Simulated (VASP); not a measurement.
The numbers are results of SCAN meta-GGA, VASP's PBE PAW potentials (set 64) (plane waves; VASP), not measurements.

VASP input:

KPOINTS:
```
Automatic
0
G
 5 5 5
0 0 0
```

INCAR:
```
! general
SYSTEM =Mg2Sn
PREC   =Accurate
ENCUT  =520
LREAL  =.FALSE.
LASPH  =.TRUE.

! electronic loop
EDIFF  =1E-6
NELM   =100
ALGO   =Normal
LMAXMIX=4
LMIXTAU=.TRUE.

! smearing
ISMEAR =0
SIGMA  =0.05

! functional
METAGGA=SCAN

! ions
IBRION =2
NSW    =60
ISIF   =3
EDIFFG =-0.02

! output
LWAVE  =.FALSE.
LCHARG =.FALSE.
```

File POSCAR:
```
Mg2Sn
1
   -0.0000000000     3.3649854254     3.3649854254
    3.3649854254    -0.0000000000     3.3649854254
    3.3649854254     3.3649854254    -0.0000000000
Mg Sn
2 1
Direct
  0.2500000000   0.2500000000   0.2500000000
  0.7500000000   0.7500000000   0.7500000000
  1.0000000000   0.0000000000   1.0000000000
```

POTCAR, in this order: Mg Sn_d (PBE.64 set). Program: vasp_std.

Q: Estimate the energy per atom (σ→0).

A: 
The energy per atom (σ→0) is -15.497 eV/atom.

### OSZICAR
```
...
DAV:  30    -0.464898843934E+02    0.49482E-04   -0.16575E-05   280   0.484E-02    0.281E-02
DAV:  31    -0.464898398696E+02    0.44524E-04   -0.11456E-05   270   0.485E-02    0.175E-02
DAV:  32    -0.464898040367E+02    0.35833E-04   -0.19502E-05   270   0.544E-02    0.103E-02
DAV:  33    -0.464897816778E+02    0.22359E-04   -0.73667E-06   265   0.409E-02    0.416E-03
DAV:  34    -0.464897655233E+02    0.16155E-04   -0.16848E-06   253   0.160E-02    0.131E-03
DAV:  35    -0.464897625088E+02    0.30144E-05   -0.10866E-06   188   0.126E-02    0.120E-03
DAV:  36    -0.464897628165E+02   -0.30766E-06   -0.33900E-07   145   0.692E-03
   1 F= -.46489763E+02 E0= -.46489734E+02  d E =-.464898E+02
```

The compound is Mg2Sn in the antifluorite structure. It was relaxed first. The start is the result of an earlier pass.
